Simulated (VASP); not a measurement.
Level of theory: PBE GGA, VASP's PBE PAW potentials (set 64) (plane waves; VASP).

The input files of a VASP run:

**INCAR**
```
! general
SYSTEM   =  Ga26As28
PREC     =  Normal
ENCUT    =  400
LREAL    =  Auto
LASPH    =  .True.   ! aspherical one-centre terms
ISYM     =  0

! electronic loop
EDIFF    =  1E-5   ! SCF stop (eV)
NELM     =  100   ! most electronic steps
NELMIN   =  4
ALGO     =  Fast   ! Davidson, then RMM-DIIS
LMAXMIX  =  4

! smearing
ISMEAR   =  0   ! Gaussian
SIGMA    =  0.05   ! width (eV)

! functional
GGA      =  PE   ! PBE

! ions
IBRION   =  2   ! conjugate gradients
NSW      =  60   ! most ionic steps
ISIF     =  2   ! forces and stress, cell fixed
EDIFFG   =  -0.03

! output
LWAVE    =  .False.
LCHARG   =  .False.
```

File POSCAR:
```
Ga26As28
1
   -0.0000000000     8.6408795073     8.6408795073
    8.6408795073    -0.0000000000     8.6408795073
    8.6408795073     8.6408795073    -0.0000000000
Ga As
26 28
Direct
  0.0000000000   0.0000000000   0.0000000000
  0.0000000000   0.0000000000   0.3333330000
  0.0000000000   0.0000000000   0.6666670000
  0.0000000000   0.3333330000   0.0000000000
  0.0000000000   0.3333330000   0.3333330000
  0.0000000000   0.3333330000   0.6666670000
  0.0000000000   0.6666670000   0.0000000000
  0.0000000000   0.6666670000   0.3333330000
  0.0000000000   0.6666670000   0.6666670000
  0.3333330000   0.0000000000   0.0000000000
  0.3333330000   0.0000000000   0.3333330000
  0.3333330000   0.0000000000   0.6666670000
  0.3333330000   0.3333330000   0.0000000000
  0.3333330000   0.3333330000   0.3333330000
  0.3333330000   0.6666670000   0.0000000000
  0.3333330000   0.6666670000   0.3333330000
  0.3333330000   0.6666670000   0.6666670000
  0.6666670000   0.0000000000   0.0000000000
  0.6666670000   0.0000000000   0.3333330000
  0.6666670000   0.0000000000   0.6666670000
  0.6666670000   0.3333330000   0.0000000000
  0.6666670000   0.3333330000   0.3333330000
  0.6666670000   0.3333330000   0.6666670000
  0.6666670000   0.6666670000   0.0000000000
  0.6666670000   0.6666670000   0.3333330000
  0.6666670000   0.6666670000   0.6666670000
  0.0833330000   0.0833330000   0.0833330000
  0.0833330000   0.0833330000   0.4166670000
  0.0833330000   0.0833330000   0.7500000000
  0.0833330000   0.4166670000   0.0833330000
  0.0833330000   0.4166670000   0.4166670000
  0.0837680000   0.4158970000   0.7532340000
  0.0833330000   0.7500000000   0.0833330000
  0.0833330000   0.7500000000   0.4166670000
  0.0833330000   0.7500000000   0.7500000000
  0.4166670000   0.0833330000   0.0833330000
  0.4166670000   0.0833330000   0.4166670000
  0.4179790000   0.0851980000   0.7517170000
  0.4166670000   0.4166670000   0.0833330000
  0.4157660000   0.4150330000   0.4172390000
  0.3312820000   0.3321340000   0.6644070000
  0.4189610000   0.4166340000   0.7442610000
  0.4166670000   0.7500000000   0.0833330000
  0.4166670000   0.7500000000   0.4166670000
  0.4166670000   0.7500000000   0.7500000000
  0.7500000000   0.0833330000   0.0833330000
  0.7500000000   0.0833330000   0.4166670000
  0.7500000000   0.0833330000   0.7500000000
  0.7500000000   0.4166670000   0.0833330000
  0.7500000000   0.4166670000   0.4166670000
  0.7500000000   0.4166670000   0.7500000000
  0.7500000000   0.7500000000   0.0833330000
  0.7500000000   0.7500000000   0.4166670000
  0.7500000000   0.7500000000   0.7500000000
```

KPOINTS:
```
Automatic
0
Gamma
1 1 1
```

POTCAR, in this order: Ga As (PBE.64 set). Program: vasp_gam.

Output of the run:

**OUTCAR**
```
 ion  position               nearest neighbor table
   1  0.000  0.000  0.000-  27 2.49  29 2.49  33 2.49  46 2.49
   2  0.000  0.000  0.333-  27 2.49  28 2.49  34 2.49  47 2.49
   3  0.000  0.000  0.667-  29 2.49  28 2.49  35 2.49  48 2.49
   4  0.000  0.333  0.000-  32 2.46  30 2.49  27 2.49  49 2.49
   5  0.000  0.333  0.333-  28 2.49  30 2.49  50 2.49  31 2.49
   6  0.000  0.333  0.667-  29 2.49  31 2.49  51 2.49  32 2.52
   7  0.000  0.667  0.000-  33 2.49  30 2.49  35 2.49  52 2.49
   8  0.000  0.667  0.333-  31 2.49  33 2.49  34 2.49  53 2.49
   9  0.000  0.667  0.667-  35 2.49  34 2.49  54 2.49  32 2.50
  10  0.333  0.000  0.000-  38 2.48  36 2.49  27 2.49  43 2.49
  11  0.333  0.000  0.333-  28 2.49  36 2.49  44 2.49  37 2.49
  12  0.333  0.000  0.667-  29 2.49  37 2.49  45 2.49  38 2.54
  13  0.333  0.333  0.000-  30 2.49  36 2.49  39 2.49  42 2.55
  14  0.333  0.333  0.333-  40 2.47  37 2.49  39 2.49  31 2.49
  15  0.333  0.667  0.000-  33 2.49  39 2.49  43 2.49  45 2.49
  16  0.333  0.667  0.333-  34 2.49  43 2.49  44 2.49  40 2.51
  17  0.333  0.667  0.667-  35 2.49  44 2.49  45 2.49  42 2.50
  18  0.667  0.000  0.000-  46 2.49  36 2.49  48 2.49  52 2.49
  19  0.667  0.000  0.333-  37 2.49  46 2.49  47 2.49  53 2.49
  20  0.667  0.000  0.667-  38 2.48  48 2.49  47 2.49  54 2.49
  21  0.667  0.333  0.000-  39 2.49  46 2.49  49 2.49  51 2.49
  22  0.667  0.333  0.333-  47 2.49  49 2.49  50 2.49  40 2.50
  23  0.667  0.333  0.667-  42 2.47  48 2.49  50 2.49  51 2.49
  24  0.667  0.667  0.000-  52 2.49  49 2.49  43 2.49  54 2.49
  25  0.667  0.667  0.333-  44 2.49  50 2.49  52 2.49  53 2.49
  26  0.667  0.667  0.667-  54 2.49  51 2.49  53 2.49  45 2.49
  27  0.083  0.083  0.083-   1 2.49   2 2.49   4 2.49  10 2.49
  28  0.083  0.083  0.417-   2 2.49   3 2.49   5 2.49  11 2.49
  29  0.083  0.083  0.750-   3 2.49   1 2.49   6 2.49  12 2.49
  30  0.083  0.417  0.083-   4 2.49   5 2.49   7 2.49  13 2.49
  31  0.083  0.417  0.417-   6 2.49   8 2.49  14 2.49   5 2.49
  32  0.084  0.416  0.753-   4 2.46  41 2.47   9 2.50   6 2.52
  33  0.083  0.750  0.083-   7 2.49   1 2.49   8 2.49  15 2.49
  34  0.083  0.750  0.417-   2 2.49   8 2.49   9 2.49  16 2.49
  35  0.083  0.750  0.750-   9 2.49   7 2.49   3 2.49  17 2.49
  36  0.417  0.083  0.083-  10 2.49  11 2.49  13 2.49  18 2.49
  37  0.417  0.083  0.417-  12 2.49  19 2.49  14 2.49  11 2.49
  38  0.418  0.085  0.752-  41 2.47  10 2.48  20 2.48  12 2.54
  39  0.417  0.417  0.083-  15 2.49  21 2.49  14 2.49  13 2.49
  40  0.416  0.415  0.417-  41 2.47  14 2.47  22 2.50  16 2.51
  41  0.331  0.332  0.664-  38 2.47  40 2.47  32 2.47  42 2.52
  42  0.419  0.417  0.744-  23 2.47  17 2.50  41 2.52  13 2.55
  43  0.417  0.750  0.083-  10 2.49  15 2.49  16 2.49  24 2.49
  44  0.417  0.750  0.417-  17 2.49  25 2.49  11 2.49  16 2.49
  45  0.417  0.750  0.750-  12 2.49  15 2.49  17 2.49  26 2.49
  46  0.750  0.083  0.083-  18 2.49   1 2.49  19 2.49  21 2.49
  47  0.750  0.083  0.417-   2 2.49  19 2.49  20 2.49  22 2.49
  48  0.750  0.083  0.750-  20 2.49  18 2.49   3 2.49  23 2.49
  49  0.750  0.417  0.083-   4 2.49  21 2.49  22 2.49  24 2.49
  50  0.750  0.417  0.417-  23 2.49  25 2.49   5 2.49  22 2.49
  51  0.750  0.417  0.750-   6 2.49  21 2.49  23 2.49  26 2.49
  52  0.750  0.750  0.083-  24 2.49  18 2.49   7 2.49  25 2.49
  53  0.750  0.750  0.417-   8 2.49  19 2.49  25 2.49  26 2.49
  54  0.750  0.750  0.750-  26 2.49  20 2.49  24 2.49   9 2.49
 Subroutine IBZKPT returns following result:
 Found      1 irreducible k-points:

 Following reciprocal coordinates:
            Coordinates               Weight
  0.000000  0.000000  0.000000      1.000000
   k-points           NKPTS =      1   k-points in BZ     NKDIM =      1   number of bands    NBANDS=    138
   number of dos      NEDOS =    301   number of ions     NIONS =     54
   total plane-waves  NPLWV = 216000
   dimension x,y,z NGX =    60 NGY =   60 NGZ =   60
   dimension x,y,z NGXF=   120 NGYF=  120 NGZF=  120
   ions per type =              26  28
   PREC   = normal    normal or accurate (medium, high low for compatibility)
   ISTART =      0    job   : 0-new  1-cont  2-samecut
   ICHARG =      2    charge: 1-file 2-atom 10-const
   ISPIN  =      1    spin polarized calculation?
   LNONCOLLINEAR =      F non collinear calculations
   LSORBIT =      F    spin-orbit coupling
   INIWAV =      1    electr: 0-lowe 1-rand  2-diag
   ENCUT  =  400.0 eV  29.40 Ry    5.42 a.u.  19.93 19.93 19.93*2*pi/ulx,y,z
...
```

### OSZICAR
```
       N       E                     dE             d eps       ncg     rms          rms(c)
DAV:   1     0.129985704830E+04    0.12999E+04   -0.78525E+04   276   0.111E+03
DAV:   2    -0.623352766463E+02   -0.13622E+04   -0.12962E+04   358   0.201E+02
DAV:   3    -0.210441730491E+03   -0.14811E+03   -0.14499E+03   320   0.699E+01
DAV:   4    -0.215703380585E+03   -0.52617E+01   -0.51713E+01   336   0.132E+01
DAV:   5    -0.215842518790E+03   -0.13914E+00   -0.13820E+00   336   0.202E+00    0.198E+01
RMM:   6    -0.210514058862E+03    0.53285E+01   -0.81614E+00   276   0.420E+00    0.116E+01
RMM:   7    -0.209846677736E+03    0.66738E+00   -0.11338E+01   278   0.483E+00    0.302E+00
RMM:   8    -0.209768999970E+03    0.77678E-01   -0.16835E+00   276   0.242E+00    0.816E-01
RMM:   9    -0.209748692609E+03    0.20307E-01   -0.20790E-01   285   0.777E-01    0.273E-01
RMM:  10    -0.209755462882E+03   -0.67703E-02   -0.38423E-02   288   0.351E-01    0.128E-01
RMM:  11    -0.209756317774E+03   -0.85489E-03   -0.99662E-03   276   0.182E-01    0.103E-01
RMM:  12    -0.209756092063E+03    0.22571E-03   -0.17058E-03   280   0.799E-02    0.285E-02
RMM:  13    -0.209756185533E+03   -0.93470E-04   -0.64123E-04   291   0.424E-02    0.108E-02
RMM:  14    -0.209756192849E+03   -0.73165E-05   -0.10799E-04   279   0.182E-02    0.573E-03
RMM:  15    -0.209756189727E+03    0.31220E-05   -0.22658E-05   179   0.887E-03
   1 F= -.20975619E+03 E0= -.20975619E+03  d E =-.209756E+03
       N       E                     dE             d eps       ncg     rms          rms(c)
DAV:   1    -0.209857421941E+03   -0.10123E+00   -0.32877E+00   308   0.326E+00    0.566E-01
RMM:   2    -0.209876831039E+03   -0.19409E-01   -0.23975E-01   276   0.799E-01    0.214E-01
RMM:   3    -0.209880548294E+03   -0.37173E-02   -0.40246E-02   293   0.330E-01    0.167E-01
RMM:   4    -0.209880483843E+03    0.64451E-04   -0.51338E-03   283   0.129E-01    0.710E-02
RMM:   5    -0.209880546881E+03   -0.63038E-04   -0.11672E-03   287   0.596E-02    0.233E-02
RMM:   6    -0.209880563117E+03   -0.16236E-04   -0.27553E-04   277   0.268E-02    0.981E-03
RMM:   7    -0.209880567920E+03   -0.48024E-05   -0.52800E-05   205   0.126E-02
   2 F= -.20988057E+03 E0= -.20988057E+03  d E =-.124378E+00
       N       E                     dE             d eps       ncg     rms          rms(c)
DAV:   1    -0.209903575367E+03   -0.23012E-01   -0.23758E+00   312   0.277E+00    0.479E-01
RMM:   2    -0.209917333860E+03   -0.13758E-01   -0.17270E-01   276   0.685E-01    0.178E-01
RMM:   3    -0.209920098943E+03   -0.27651E-02   -0.29585E-02   294   0.284E-01    0.134E-01
RMM:   4    -0.209920032988E+03    0.65956E-04   -0.35922E-03   280   0.111E-01    0.556E-02
RMM:   5    -0.209920096058E+03   -0.63070E-04   -0.96684E-04   284   0.536E-02    0.196E-02
RMM:   6    -0.209920108322E+03   -0.12264E-04   -0.27139E-04   272   0.254E-02    0.124E-02
RMM:   7    -0.209920109168E+03   -0.84598E-06   -0.54787E-05   211   0.124E-02
   3 F= -.20992011E+03 E0= -.20992011E+03  d E =-.163919E+00
       N       E                     dE             d eps       ncg     rms          rms(c)
DAV:   1    -0.209920531250E+03   -0.42293E-03   -0.58365E-02   320   0.437E-01    0.773E-02
RMM:   2    -0.209920869184E+03   -0.33793E-03   -0.42616E-03   276   0.108E-01    0.276E-02
RMM:   3    -0.209920940914E+03   -0.71730E-04   -0.74768E-04   292   0.452E-02    0.187E-02
RMM:   4    -0.209920941953E+03   -0.10390E-05   -0.10898E-04   238   0.184E-02    0.748E-03
RMM:   5    -0.209920943963E+03   -0.20105E-05   -0.23448E-05   183   0.840E-03
   4 F= -.20992094E+03 E0= -.20992094E+03  d E =-.164754E+00
       N       E                     dE             d eps       ncg     rms          rms(c)
DAV:   1    -0.209939611688E+03   -0.18670E-01   -0.93810E-01   280   0.176E+00    0.311E-01
RMM:   2    -0.209945287899E+03   -0.56762E-02   -0.68601E-02   276   0.453E-01    0.118E-01
RMM:   3    -0.209946331784E+03   -0.10439E-02   -0.11259E-02   296   0.184E-01    0.794E-02
RMM:   4    -0.209946283477E+03    0.48307E-04   -0.12953E-03   279   0.697E-02    0.358E-02
RMM:   5    -0.209946303499E+03   -0.20021E-04   -0.35243E-04   281   0.349E-02    0.126E-02
RMM:   6    -0.209946306284E+03   -0.27854E-05   -0.12664E-04   246   0.175E-02    0.911E-03
RMM:   7    -0.209946307173E+03   -0.88935E-06   -0.22282E-05   180   0.819E-03
   5 F= -.20994631E+03 E0= -.20994631E+03  d E =-.253632E-01
       N       E                     dE             d eps       ncg     rms          rms(c)
DAV:   1    -0.209948329519E+03   -0.20232E-02   -0.31319E-01   296   0.102E+00    0.179E-01
RMM:   2    -0.209950199342E+03   -0.18698E-02   -0.22666E-02   276   0.260E-01    0.674E-02
RMM:   3    -0.209950550101E+03   -0.35076E-03   -0.37160E-03   297   0.106E-01    0.440E-02
RMM:   4    -0.209950541492E+03    0.86087E-05   -0.48046E-04   280   0.412E-02    0.190E-02
RMM:   5    -0.209950549414E+03   -0.79210E-05   -0.11408E-04   258   0.201E-02    0.785E-03
RMM:   6    -0.209950550865E+03   -0.14516E-05   -0.42974E-05   200   0.101E-02
   6 F= -.20995055E+03 E0= -.20995055E+03  d E =-.296069E-01
       N       E                     dE             d eps       ncg     rms          rms(c)
DAV:   1    -0.209950561529E+03   -0.12115E-04   -0.10757E-03   328   0.591E-02    0.111E-02
RMM:   2    -0.209950568365E+03   -0.68357E-05   -0.74376E-05   214   0.154E-02    0.424E-03
RMM:   3    -0.209950569506E+03   -0.11410E-05   -0.11466E-05   165   0.625E-03    0.245E-03
RMM:   4    -0.209950569620E+03   -0.11387E-06   -0.18092E-06   104   0.268E-03
   7 F= -.20995057E+03 E0= -.20995057E+03  d E =-.296257E-01
       N       E                     dE             d eps       ncg     rms          rms(c)
DAV:   1    -0.209951932111E+03   -0.13626E-02   -0.72183E-02   294   0.525E-01    0.928E-02
RMM:   2    -0.209952322929E+03   -0.39082E-03   -0.48809E-03   276   0.132E-01    0.308E-02
RMM:   3    -0.209952402410E+03   -0.79481E-04   -0.83687E-04   293   0.537E-02    0.196E-02
RMM:   4    -0.209952402017E+03    0.39273E-06   -0.10406E-04   265   0.207E-02    0.772E-03
RMM:   5    -0.209952404107E+03   -0.20897E-05   -0.24563E-05   184   0.988E-03
   8 F= -.20995240E+03 E0= -.20995240E+03  d E =-.183449E-02
       N       E                     dE             d eps       ncg     rms          rms(c)
DAV:   1    -0.209952502899E+03   -0.10088E-03   -0.13572E-02   312   0.228E-01    0.408E-02
RMM:   2    -0.209952581480E+03   -0.78581E-04   -0.95713E-04   276   0.584E-02    0.138E-02
RMM:   3    -0.209952597806E+03   -0.16326E-04   -0.16841E-04   264   0.241E-02    0.896E-03
RMM:   4    -0.209952597842E+03   -0.35504E-07   -0.20871E-05   179   0.925E-03
   9 F= -.20995260E+03 E0= -.20995260E+03  d E =-.202822E-02
       N       E                     dE             d eps       ncg     rms          rms(c)
DAV:   1    -0.209952957627E+03   -0.35982E-03   -0.15842E-02   280   0.250E-01    0.376E-02
RMM:   2    -0.209953024902E+03   -0.67275E-04   -0.84461E-04   276   0.560E-02    0.133E-02
RMM:   3    -0.209953041827E+03   -0.16925E-04   -0.16877E-04   260   0.238E-02    0.953E-03
RMM:   4    -0.209953042306E+03   -0.47889E-06   -0.18622E-05   176   0.886E-03
  10 F= -.20995304E+03 E0= -.20995304E+03  d E =-.444464E-03
       N       E                     dE             d eps       ncg     rms          rms(c)
DAV:   1    -0.209953118573E+03   -0.76746E-04   -0.15909E-02   296   0.251E-01    0.379E-02
RMM:   2    -0.209953187338E+03   -0.68765E-04   -0.85906E-04   276   0.567E-02    0.135E-02
RMM:   3    -0.209953205149E+03   -0.17811E-04   -0.17501E-04   260   0.243E-02    0.966E-03
RMM:   4    -0.209953205809E+03   -0.66073E-06   -0.19531E-05   178   0.908E-03
  11 F= -.20995321E+03 E0= -.20995321E+03  d E =-.607968E-03
```

**OUTCAR**
```
------------------------ aborting loop because EDIFF is reached ----------------------------------------
  FORCE on cell =-STRESS in cart. coord.  units (eV):
  Direction    XX          YY          ZZ          XY          YZ          ZX
  --------------------------------------------------------------------------------------
  Total       15.8728550     15.8697129     15.8746783     -0.0228293     -0.0345621     -0.0859996
  in kB       19.7088729     19.7049715     19.7111368     -0.0283465     -0.0429148     -0.1067833
  external PRESSURE =      19.7083270 kB  Pullay stress =       0.0000000 kB
  volume of cell :     1290.34
      direct lattice vectors                 reciprocal lattice vectors
     0.000000000  8.640879507  8.640879507    -0.057864480  0.057864480  0.057864480
     8.640879507  0.000000000  8.640879507     0.057864480 -0.057864480  0.057864480
     8.640879507  8.640879507  0.000000000     0.057864480  0.057864480 -0.057864480
  FREE ENERGIE OF THE ION-ELECTRON SYSTEM (eV)
  ---------------------------------------------------
  free  energy   TOTEN  =      -209.9532058093 eV

  energy  without entropy=     -209.9532054185  energy(sigma->0) =     -209.95320561

 reached required accuracy - stopping structural energy minimisation
```
(Selected blocks of OUTCAR.)

CONTCAR:
```
Ga26As28
   1.00000000000000
     0.0000000000000000    8.6408795072999993    8.6408795072999993
     8.6408795072999993    0.0000000000000000    8.6408795072999993
     8.6408795072999993    8.6408795072999993    0.0000000000000000
  Ga              As
    26    28
Direct
     0.9998072145566702    0.9997913091511831    0.0001434973059057
     0.0000935232128713    0.9996946263483415    0.3335500917461903
     0.0004455744937302    0.9999432016889104    0.6666644274564038
     0.9979863678683485    0.3329128713707218    0.0029921861581505
     0.0002118520561104    0.3333453817498281    0.3332314729102590
     0.9979634113666693    0.3331254569975882    0.6666705543169209
     0.9998390329677895    0.6668414857889233    0.0001744866139888
     0.9997688141759626    0.6668663367264985    0.3331434065623540
     0.9981141539924234    0.6689497551760335    0.6665428093109519
     0.3330664312070062    0.9981545196629441    0.0026740179909370
     0.3333164531637424    0.0000795012932163    0.3333538197146966
     0.3333183753783298    0.9980463159794106    0.6667198710584206
     0.3333565129110755    0.3333156313169311    0.0014672722871072
     0.3329248012124862    0.3328866801203970    0.3310163528229944
     0.3337933529438205    0.6664739636833831    0.9997341549702516
     0.3330712473003634    0.6689565561537310    0.3313654536464249
     0.3331739574273874    0.6689075426756180    0.6660656943946300
     0.6668413033515469    0.9998440476786588    0.0001870840984494
     0.6668542931696171    0.9997902200674537    0.3331209181321539
     0.6692752714635342    0.9981019827250204    0.6663873498905307
     0.6664415067493683    0.3337471941218493    0.9997721037359485
     0.6688851581947748    0.3330741252759177    0.3314630600186350
     0.6691800760871501    0.3330049786017945    0.6659799565231186
     0.6665338067310994    0.6665903033211922    0.9999101478374917
     0.6668757777328284    0.6668807715502767    0.3330431155273554
     0.6664666329383770    0.6665086644651034    0.6670869246257197
     0.0833017955433049    0.0831152199660308    0.0835664726764340
     0.0834085525889259    0.0833717064992126    0.4167044761043912
     0.0835577120818039    0.0833433627943484    0.7500824588768141
     0.0836094741416761    0.4167355709250090    0.0832805288917344
     0.0831865104272786    0.4167385371591310    0.4168375475756014
     0.0746192186441581    0.4194205958522205    0.7532399766879748
     0.0837161672874818    0.7498714540422453    0.0832183889739291
     0.0832911205842261    0.7497700304773133    0.4168478541617626
     0.0835244218464485    0.7499548389291103    0.7500748675935280
     0.4166991861654843    0.0835302314096741    0.0833936157736235
     0.4167284710719317    0.0831249383212668    0.4168978036012968
     0.4194850040651885    0.0751532633472583    0.7528644730876728
     0.4176021694519425    0.4176388441389119    0.0820033872418255
     0.4193434011060994    0.4193082201913412    0.4078878002810618
     0.3329957241601633    0.3332310007769674    0.6661921158520931
     0.4193076982133901    0.4191211463483315    0.7516015121340605
     0.4176848834582844    0.7490211686254625    0.0823091889749547
     0.4167237678209014    0.7501306633020393    0.4163989861358340
     0.4176374821481505    0.7488155838354366    0.7509434323548031
     0.7498773544320528    0.0836958813995268    0.0832239308048205
     0.7501385830955106    0.0831730961513720    0.4165605578600639
     0.7503423828373270    0.0832269884228165    0.7500215206486980
     0.7488813005933476    0.4176666531243282    0.0824320049948783
     0.7502345611495231    0.4167502487964966    0.4163375542956672
     0.7488106574782830    0.4176081188077752    0.7509029997707480
     0.7499079375590851    0.7499275467643237    0.0832011048627557
     0.7498878637898331    0.7498934780405043    0.4170164736300265
     0.7489806956051211    0.7490571878606300    0.7510227364969622
```

OUTCAR:
```
 val. band max:        2.4441007076   @ k =   0.0000   0.0000   0.0000

 cond. band min:       2.7960420269   @ k =   0.0000   0.0000   0.0000


 Fermi energy:         2.6235579550

 k-point     1 :       0.0000    0.0000    0.0000
  band No.  band energies     occupation
      1     -10.2283      2.00000
      2      -9.5700      2.00000
      3      -8.9051      2.00000
      4      -8.9048      2.00000
      5      -8.9043      2.00000
      6      -8.8465      2.00000
      7      -8.8375      2.00000
      8      -8.8365      2.00000
      9      -8.8357      2.00000
     10      -8.5892      2.00000
     11      -8.5191      2.00000
     12      -8.5182      2.00000
     13      -8.5178      2.00000
     14      -8.4592      2.00000
     15      -8.4586      2.00000
     16      -7.9523      2.00000
     17      -7.9469      2.00000
     18      -7.9446      2.00000
     19      -7.9434      2.00000
     20      -7.8251      2.00000
     21      -7.8240      2.00000
     22      -7.8233      2.00000
     23      -7.8225      2.00000
     24      -7.8211      2.00000
     25      -7.8208      2.00000
     26      -7.8186      2.00000
     27      -7.8178      2.00000
     28      -6.4970      2.00000
     29      -3.8066      2.00000
     30      -3.8053      2.00000
     31      -3.8052      2.00000
     32      -3.8046      2.00000
     33      -3.8044      2.00000
     34      -3.8037      2.00000
     35      -3.7864      2.00000
     36      -3.7859      2.00000
     37      -3.7743      2.00000
     38      -3.7736      2.00000
     39      -3.7729      2.00000
     40      -3.1742      2.00000
     41      -2.8332      2.00000
     42      -2.8295      2.00000
     43      -2.8283      2.00000
     44      -2.8110      2.00000
     45      -2.8108      2.00000
     46      -2.7799      2.00000
     47      -2.7796      2.00000
     48      -2.7789      2.00000
     49      -2.7608      2.00000
     50      -2.7453      2.00000
     51      -2.7450      2.00000
...
```

The supercell is sampled at Γ alone, which is coarse: total energies, pressure and levels can be off, energies of defects by several tenths of an eV.

The cell is a 54-atom supercell of zinc-blende GaAs with one neutral arsenic antisite (As_Ga, an As atom on a Ga site), relaxed at fixed cell. The run is not spin-polarised, so no state with unpaired spins was tried.
